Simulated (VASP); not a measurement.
# Ga8Cu3Pb9Au4 in VASP: notebook

Ga8Cu3Pb9Au4 is run at these levels: PBE; tasks: single point.

Program: VASP 6.6.1. These are calculated values, not measurements. Logs are shortened: lines on timing, memory, paths and dates and some standing lists are left out, and cuts for length are marked.

### 1 The cell of the first run

The cell holds a disordered packing, 24 atoms: a = 7.859 Å, b = 8.445 Å, c = 8.435 Å, α = 89.28°, β = 87.49°, γ = 88.36°.

### 2 Single point, PBE

Input file INCAR:

```
PREC = Accurate
ENCUT = 520
EDIFF = 1E-6
ISMEAR = -1
SIGMA = 0.0896
LREAL = Auto
LASPH = True
NELM = 60
ALGO = Normal
ISIF = 2
LWAVE = False
LCHARG = False
GGA = PE
NBANDS = 172
ISYM = 0
```

Input file KPOINTS:

```
Automatic mesh
0
Gamma
  1 1 1
  0.25 0.25 0.25
```

Input file POSCAR:

```
Ga8Cu3Pb9Au4
1.0
    7.8560030000      0.1156360000      0.1779950000
    0.1156360000      8.4436140000      0.0520540000
    0.1779950000      0.0520540000      8.4325890000
Pb Ga Au Cu
9 8 4 3
Direct
    0.3133289798      0.8496342519      0.5122800538
    0.2279258488      0.6519312710      0.1694886005
    0.8279567639      0.8780705957      0.2221388649
    0.2035420308      0.1284672634      0.7106702700
    0.5358973622      0.4869214959      0.0309450321
    0.6392495139      0.5583029548      0.6284838358
    0.6957794281      0.2712858257      0.2987292786
    0.5358045056      0.2429548134      0.7535260769
    0.0073138161      0.6424674958      0.4975548049
    0.9281781025      0.0726148541      0.4747838469
    0.9197104337      0.2668999049      0.0109038794
    0.1300044366      0.3510930382      0.3376823018
    0.1803872563      0.0116849464      0.2604903099
    0.7066322937      0.9108577055      0.5903291620
    0.8727200023      0.2777139607      0.7384382282
    0.8585534424      0.9405881488      0.9255975128
    0.9118120604      0.5434966724      0.1790945624
    1.0027435118      0.5401067666      0.8410246190
    0.5566262852      0.6798885682      0.3210575524
    0.5544629555      0.8896788920      0.8658695474
    0.3294753512      0.6317312201      0.7975604999
    0.4929510316      0.0485039458      0.3126852686
    0.2007731445      0.9286798222      0.9986446493
    0.3033784168      0.2257341056      0.0730372126
```

Potentials or basis: VASP PAW PBE potentials, release 64 (Pb_d, Ga_d, Au, Cu).

Launch:

```bash
cat potpaw_PBE.64/Pb_d/POTCAR potpaw_PBE.64/Ga_d/POTCAR potpaw_PBE.64/Au/POTCAR potpaw_PBE.64/Cu/POTCAR > POTCAR
mpirun -np 1 vasp_std > vasp.out
```

OUTCAR:

```text
PREC = Accurate
   ENCUT = 520
   EDIFF = 1E-6
   ISMEAR = -1
   LREAL = Auto
   LASPH = True
   NELM = 60
   ISIF = 2
   GGA = PE
   ISYM = 0

 ion  position               nearest neighbor table
   1  0.313  0.850  0.512-  22 2.74  13 2.74  19 2.82   4 2.99  21 3.02   9 3.02  14 3.25   2 3.46
                            20 3.63   6 3.66
   2  0.228  0.652  0.169-  17 2.67  23 2.74  19 2.95   5 2.96  12 3.00  13 3.15   9 3.20  21 3.21
                             1 3.46  18 3.51   3 3.64
   3  0.828  0.878  0.222-  16 2.55  19 2.84  10 2.86  17 2.91  22 3.04  13 3.05  14 3.22   9 3.37
                            23 3.45   7 3.51   2 3.64  20 3.77
   4  0.204  0.128  0.711-   8 2.85  15 2.86  23 2.94   1 2.99  10 3.05  24 3.31  11 3.49  20 3.65

   5  0.536  0.487  0.031-  21 2.85  24 2.91   2 2.96  19 2.97   8 3.14   7 3.16  17 3.31  11 3.50
                             6 3.50  20 3.66
   6  0.639  0.558  0.628-  21 2.82  19 2.87   8 2.97  14 3.05  15 3.11   9 3.15  18 3.44  20 3.49
                             5 3.50   1 3.66   7 3.72
   7  0.696  0.271  0.299-  22 2.50  10 2.89  11 2.94  17 3.03   5 3.16   3 3.51  12 3.53  19 3.59
                             6 3.72   8 3.99
   8  0.536  0.243  0.754-  15 2.67   4 2.85   6 2.97  20 3.12   5 3.14  24 3.19  14 3.36  21 3.64
                             7 3.99
   9  0.007  0.642  0.498-  12 2.94  17 2.96  18 3.01   1 3.02   6 3.15   2 3.20  14 3.30   3 3.37
                            21 3.66
  10  0.928  0.073  0.475-  14 2.41  13 2.67  15 2.85   3 2.86   7 2.89   4 3.05
  11  0.920  0.267  0.011-  15 2.34  17 2.75  18 2.78  16 2.92   7 2.94   4 3.49   5 3.50
  12  0.130  0.351  0.338-  17 2.71  24 2.77   9 2.94   2 3.00   7 3.53
  13  0.180  0.012  0.260-  23 2.32  22 2.54  24 2.57  10 2.67   1 2.74   3 3.05   2 3.15
  14  0.707  0.911  0.590-  10 2.41  20 2.57   6 3.05   3 3.22   1 3.25   9 3.30   8 3.36
  15  0.873  0.278  0.738-  11 2.34  18 2.64   8 2.67  10 2.85   4 2.86   6 3.11
  16  0.859  0.941  0.926-  20 2.51   3 2.55  23 2.78  11 2.92
  17  0.912  0.543  0.179-   2 2.67  12 2.71  11 2.75   3 2.91  18 2.91   9 2.96   7 3.03  19 3.18
                             5 3.31
  18  0.003  0.540  0.841-  15 2.64  21 2.71  11 2.78  17 2.91   9 3.01   6 3.44   2 3.51
  19  0.557  0.680  0.321-   1 2.82   3 2.84   6 2.87   2 2.95   5 2.97  22 3.14  17 3.18   7 3.59

  20  0.554  0.890  0.866-  16 2.51  14 2.57  21 2.92  23 2.96   8 3.12   6 3.49   1 3.63   4 3.65
                             5 3.66   3 3.77
  21  0.329  0.632  0.798-  18 2.71   6 2.82   5 2.85  20 2.92   1 3.02  23 3.16   2 3.21   8 3.64
                             9 3.66
  22  0.493  0.049  0.313-   7 2.50  13 2.54   1 2.74   3 3.04  19 3.14
  23  0.201  0.929  0.999-  13 2.32   2 2.74  24 2.75  16 2.78   4 2.94  20 2.96  21 3.16   3 3.45

  24  0.303  0.226  0.073-  13 2.57  23 2.75  12 2.77   5 2.91   8 3.19   4 3.31

IMPORTANT INFORMATION: All symmetrisations will be switched off!
NOSYMM: (Re-)initialisation of all symmetry stuff for point group C_1.

----------------------------------------------------------------------------------------

                                     Primitive cell

  volume of cell :     558.9600

  direct lattice vectors                    reciprocal lattice vectors
     7.856003000  0.115636000  0.177995000     0.127377304 -0.001727933 -0.002678012
     0.115636000  8.443614000  0.052054000    -0.001727933  0.118460647 -0.000694779
     0.177995000  0.052054000  8.432589000    -0.002678012 -0.000694779  0.118648358

  length of vectors
     7.858869960  8.444566222  8.434627975     0.127417170  0.118475286  0.118680611

  position of ions in fractional coordinates (direct lattice)
     0.313328980  0.849634252  0.512280054
     0.227925849  0.651931271  0.169488601
     0.827956764  0.878070596  0.222138865
     0.203542031  0.128467263  0.710670270
     0.535897362  0.486921496  0.030945032
     0.639249514  0.558302955  0.628483836
[... 16 lines left out ...]
     0.200773144  0.928679822  0.998644649
     0.303378417  0.225734106  0.073037213

  ion indices of the primitive-cell ions
   primitive index   ion index
                 1           1
                 2           2
                 3           3
                 4           4
                 5           5
                 6           6
[... 16 lines left out ...]
                23          23
                24          24

----------------------------------------------------------------------------------------

 KPOINTS: Automatic mesh

Automatic generation of k-mesh.
 Grid dimensions read from file:
 generate k-points for:    1    1    1

 Generating k-lattice:

  Cartesian coordinates                     Fractional coordinates (reciprocal lattice)
     0.127377304 -0.001727933 -0.002678012     1.000000000 -0.000000000  0.000000000
    -0.001727933  0.118460647 -0.000694779    -0.000000000  1.000000000 -0.000000000
    -0.002678012 -0.000694779  0.118648358     0.000000000  0.000000000  1.000000000

  Length of vectors
     0.127417170  0.118475286  0.118680611

  Shift w.r.t. Gamma in fractional coordinates (k-lattice)
     0.250000000  0.250000000  0.250000000

 Subroutine IBZKPT returns following result:
 ===========================================

 Found      1 irreducible k-points:

 Following reciprocal coordinates:
            Coordinates               Weight
  0.250000  0.250000  0.250000      2.000000
   k-points           NKPTS =      1   k-points in BZ     NKDIM =      1   number of bands    NBANDS=    172
   number of dos      NEDOS =    301   number of ions     NIONS =     24
   total plane-waves  NPLWV = 245760
   dimension x,y,z NGX =    60 NGY =   64 NGZ =   64
   dimension x,y,z NGXF=   120 NGYF=  128 NGZF=  128
   ions per type =               9   8   4   3
   NGX,Y,Z   is equivalent  to a cutoff of  12.69, 12.60, 12.61 a.u.
   NGXF,Y,Z  is equivalent  to a cutoff of  25.38, 25.20, 25.23 a.u.
 SYSTEM =  unknown system
   PREC   = accura    normal or accurate (medium, high low for compatibility)
   ISTART =      0    job   : 0-new  1-cont  2-samecut
   ICHARG =      2    charge: 1-file 2-atom 10-const
   ISPIN  =      1    spin polarized calculation?
   LNONCOLLINEAR =      F non collinear calculations
   LSORBIT =      F    spin-orbit coupling
   LASPH  =      T    aspherical Exc in radial PAW
   ENCUT  =  520.0 eV  38.22 Ry    6.18 a.u.  14.61 15.70 15.68*2*pi/ulx,y,z
   NELM   =     60;   NELMIN=  2; NELMDL= -5     # of ELM steps
   EDIFF  = 0.1E-05   stopping-criterion for ELM
   LREAL  =      T    real-space projection
   EDIFFG = 0.1E-04   stopping-criterion for IOM
   NSW    =      0    number of steps for IOM
   IBRION =     -1    ionic relax: 0-MD 1-quasi-New 2-CG
   NFREE  =      0    steps in history (QN), initial steepest desc. (CG)
   ISIF   =      2    stress and relaxation
   ISYM   =      0    0-nonsym 1-usesym 2-fastsym
   POTIM  = 0.5000    time-step for ionic-motion
   TEBEG  =    0.0;   TEEND  =   0.0 temperature during run
   PSTRESS=    0.0 pullay stress
   NELECT =     307.0000    total number of electrons
   NUPDOWN=      -1.0000    fix difference up-down
   EMIN   =  10.00;   EMAX   =-10.00  energy-range for DOS
   EFERMI =   0.00;   METHOD = LEGACY
   ISMEAR =    -1;   SIGMA  =   0.09  broadening in eV -4-tet -1-fermi 0-gaus
   EFERMI_NEDOS =   21; number of points for ismear=-14 and -15
   IALGO  =     38    algorithm
   IMIX   =      4    mixing-type and parameters
     AMIX     =   0.40;   BMIX     =  1.00
     AMIX_MAG =   1.60;   BMIX_MAG =  1.00
  volume/ion in A,a.u.               =      23.29       157.17
  Fermi-wavevector in a.u.,A,eV,Ry     =   1.340687  2.533531 24.455676  1.797441
  Thomas-Fermi vector in A             =   2.468980
   LORBIT       =      0    0 simple, 1 ext, 2 COOP (PROOUT), +10 PAW based schemes
   GGA     = PE    functional components
[... 5 lines left out ...]
 non-spin polarized calculation
  energy-cutoff  :      520.00
  volume of cell :      558.96
 maximum number of plane-waves:     15024
 NGX is ok and might be reduce to    60
   NGX = 29   NGY = 31   NGZ = 31

 number of electron     307.0000109 magnetization

 Free energy of the ion-electron system (eV)
  ---------------------------------------------------
  ext. energy  EPLUGINS =         0.00000000
  ---------------------------------------------------
  free energy    TOTEN  =       -72.71059490 eV

  energy without entropy =      -72.40944006  energy(sigma->0) =      -72.56001748

 E-fermi :   6.2408     XC(G=0): -10.5149

 val. band max:        6.1903097548   @ k =   0.2500   0.2500   0.2500
 cond. band min:       6.4714866094   @ k =   0.2500   0.2500   0.2500
 fundamental gap:      0.2811768545
 Fermi energy:         6.2408325931

 k-point     1 :       0.2500    0.2500    0.2500
  band No.  band energies     occupation
      1     -11.1114      2.00000
      2     -11.0730      2.00000
      3     -11.0497      2.00000
      4     -11.0324      2.00000
      5     -10.9912      2.00000
      6     -10.9600      2.00000
[... 157 lines left out ...]
    164       8.3530      0.00000
    165       8.4917      0.00000
 [bands above 165 left out]

------------------------ aborting loop because EDIFF is reached ----------------------------------------

  FORCE on cell =-STRESS in cart. coord.  units (eV):
  Direction    XX          YY          ZZ          XY          YZ          ZX
  --------------------------------------------------------------------------------------
  -------------------------------------------------------------------------------------
  Total       23.1924941     14.2678554     21.2643104      7.0502560      3.9954226      2.6077948
  in kB       66.4779033     40.8967275     60.9510459     20.2085309     11.4522964      7.4748637
  external PRESSURE =      56.1085589 kB  Pullay stress =       0.0000000 kB

 VOLUME and BASIS-vectors are now :
 -----------------------------------------------------------------------------
  energy-cutoff  :      520.00
  volume of cell :      558.96
      direct lattice vectors                 reciprocal lattice vectors
     7.856003000  0.115636000  0.177995000     0.127377304 -0.001727933 -0.002678012
     0.115636000  8.443614000  0.052054000    -0.001727933  0.118460647 -0.000694779
     0.177995000  0.052054000  8.432589000    -0.002678012 -0.000694779  0.118648358

 POSITION                                       TOTAL-FORCE (eV/Angst)
 -----------------------------------------------------------------------------------
      2.65094      7.23688      4.41984         0.411015     -0.492828      0.781754
      1.89614      5.53983      1.50373         0.619601      0.723667     -0.592330
      6.64551      7.52139      2.06628        -0.783581      0.162351      0.865746
      1.74038      1.14526      6.03571        -0.434685     -0.198399      0.274129
      4.27183      4.17496      0.38168         1.096391     -0.533591     -0.117407
      5.19837      4.82073      5.44259         0.214219      0.480315     -0.190581
[... 16 lines left out ...]
      1.86242      7.91661      8.50524         0.048192      0.131618     -1.306196
      2.42245      1.94489      0.68164        -0.123466     -0.391106      0.383290
 -----------------------------------------------------------------------------------
    total drift:                               -0.007141     -0.006729      0.015576

  FREE ENERGIE OF THE ION-ELECTRON SYSTEM (eV)
  ---------------------------------------------------
  free  energy   TOTEN  =       -72.7105948988 eV

  energy  without entropy=      -72.4094400551  energy(sigma->0) =      -72.56001748
```

It took 5.1 min on 1 thread of Intel Xeon Platinum 8488C (Sapphire Rapids), shared host; peak memory 0.57 GiB.

Results:

```
Free energy            : -72.7106 eV
Pressure               : 5.6 GPa
Largest force          : 2.055 eV/Å
Band gap on the k mesh : zero (an odd number of electrons rules out a gap without spin polarisation)
```

Forces in eV/Å, atoms in the order of the input:
```
Pb   0.411 -0.493  0.782
Pb   0.620  0.724 -0.592
Pb  -0.784  0.162  0.866
Pb  -0.435 -0.198  0.274
Pb   1.096 -0.534 -0.117
Pb   0.214  0.480 -0.191
Pb   0.052  0.993  0.724
Pb  -0.349 -1.011  0.247
Pb  -0.391  0.275  0.965
Ga   0.829  0.619  0.127
Ga   0.531 -0.284  1.681
Ga   0.450 -1.113 -0.187
Ga   0.369  1.010 -0.163
Ga  -0.616 -0.277  0.580
Ga   0.274  0.084 -1.734
Ga   0.706  0.138 -1.925
Ga  -1.624 -0.846 -0.785
Au  -0.308 -0.002  0.542
Au   0.394 -0.018 -0.179
Au  -0.612  0.108  0.168
Au  -0.168  1.031  0.155
Cu  -0.585 -0.588 -0.315
Cu   0.048  0.132 -1.306
Cu  -0.123 -0.391  0.383
```

Stress tensor (GPa, compression positive):
```
6.65 2.02 0.75
2.02 4.09 1.15
0.75 1.15 6.10
```

Caveat: the k points lie up to 0.80 Å⁻¹ apart, too coarse for converged energies and pressures of a metal; the atoms stand as in a frame of molecular dynamics; spin-orbit coupling is left out, which moves the levels of the heavy elements.

### 3 Single point, PBE

Input file INCAR:

```
SYSTEM = Ga8Cu3Pb9Au4
PREC     = Accurate       ! precision mode
ENCUT    = 520            ! plane-wave cutoff, eV
EDIFF    = 1E-6           ! SCF threshold, eV
ISMEAR   = -1             ! smearing method
SIGMA    = 0.05           ! smearing width, eV
LREAL    = Auto         
LASPH    = .TRUE.         ! aspherical terms in the spheres
NELM     = 100            ! most SCF steps
ALGO     = Normal         ! electronic algorithm
ISIF     = 2              ! what is computed and relaxed
LWAVE    = .FALSE.        ! write WAVECAR
LCHARG   = .FALSE.        ! write CHGCAR
GGA      = PE             ! functional
ISYM     = 0            
NBANDS   = 172            ! bands
```

KPOINTS is that of step 2.

Input file POSCAR:

```
Ga8Cu3Pb9Au4
1.0
    7.8560030000      0.1156360000      0.1779950000
    0.1156360000      8.4436140000      0.0520540000
    0.1779950000      0.0520540000      8.4325890000
Pb Ga Au Cu
9 8 4 3
Direct
    0.3155635350      0.8130173768      0.5098280566
    0.2256404704      0.6608369176      0.1723208518
    0.8175899156      0.8787012477      0.2412689825
    0.2070143452      0.1148592565      0.7131145130
    0.5369886925      0.4720628896      0.0208812425
    0.6315384262      0.5865915863      0.6340241270
    0.6712903325      0.2720310720      0.3129500764
    0.5241030859      0.2314999023      0.7748299811
    0.0128107178      0.6313891818      0.5117202349
    0.9390429436      0.0715380770      0.4788473870
    0.9485744008      0.2466867061      0.0517025637
    0.1305711230      0.3310811115      0.2987891259
    0.1880884247      0.0146838407      0.2392808245
    0.6750111441      0.9344486921      0.6006714663
    0.8771944207      0.2651139141      0.7176622197
    0.8497656179      0.9521071484      0.9144014944
    0.8537038777      0.5521085739      0.1794946390
    0.0031251387      0.5297290070      0.8389626516
    0.5545658213      0.6820376389      0.3164534960
    0.5295645207      0.8851927640      0.8689872516
    0.3325884178      0.6446737597      0.8015219379
    0.4937212942      0.0157526256      0.2736956694
    0.2177898377      0.9099085885      0.9723317615
    0.3240549067      0.2077964473      0.0641755706
```

Potentials or basis: VASP PAW PBE potentials, release 64 (Pb_d, Ga_d, Au, Cu).

Launch:

```bash
cat potpaw_PBE.64/Pb_d/POTCAR potpaw_PBE.64/Ga_d/POTCAR potpaw_PBE.64/Au/POTCAR potpaw_PBE.64/Cu/POTCAR > POTCAR
mpirun -np 1 vasp_std > vasp.out
```

It took 5.5 min on 1 thread of Intel Xeon Platinum 8488C (Sapphire Rapids), shared host; peak memory 0.57 GiB.

It converged, with:

* Free energy: -73.9358 eV
* Pressure: 5.6 GPa
* Largest force: 1.908 eV/Å
* Band gap on the k mesh: zero (an odd number of electrons rules out a gap without spin polarisation)

Forces in eV/Å, atoms in the order of the input:
```
Pb  -0.124  1.730  0.795
Pb  -0.445 -0.509 -0.845
Pb   0.341  0.509 -0.370
Pb  -0.788 -0.558 -0.302
Pb   0.294  0.076  0.479
Pb   0.953 -0.810  0.025
Pb  -0.434  0.103  0.975
Pb   0.976 -0.245 -0.400
Pb  -1.026 -0.451  0.099
Ga   0.454  0.089  0.007
Ga   0.018 -0.231 -0.698
Ga   0.237  0.229  0.128
Ga  -0.028  0.066  0.096
Ga   0.353  0.096 -0.178
Ga  -0.099  0.634  0.134
Ga   0.349  0.112 -0.559
Ga   0.038 -0.534 -0.481
Au  -0.159 -0.196  0.726
Au   0.572 -0.790 -0.726
Au   0.754  0.619  0.810
Au  -1.381 -0.141  0.660
Cu  -0.274 -0.068 -0.195
Cu  -0.607  0.319 -0.376
Cu   0.026 -0.049  0.196
```

Stress tensor (GPa, compression positive):
```
7.50 2.16 0.54
2.16 4.65 2.04
0.54 2.04 4.59
```

Levels at points of the mesh, in eV from the Fermi level:
```csv
k point,band 149,band 150,band 151,band 152,band 153,band 154,band 155,band 156,band 157,band 158
"(0.25, 0.25, 0.25)",-0.81,-0.61,-0.42,-0.34,-0.26,0.00,0.20,0.38,0.74,1.00
```

Caveat: the k points lie up to 0.80 Å⁻¹ apart, too coarse for converged energies and pressures of a metal; the atoms stand as in a frame of molecular dynamics; spin-orbit coupling is left out, which moves the levels of the heavy elements.
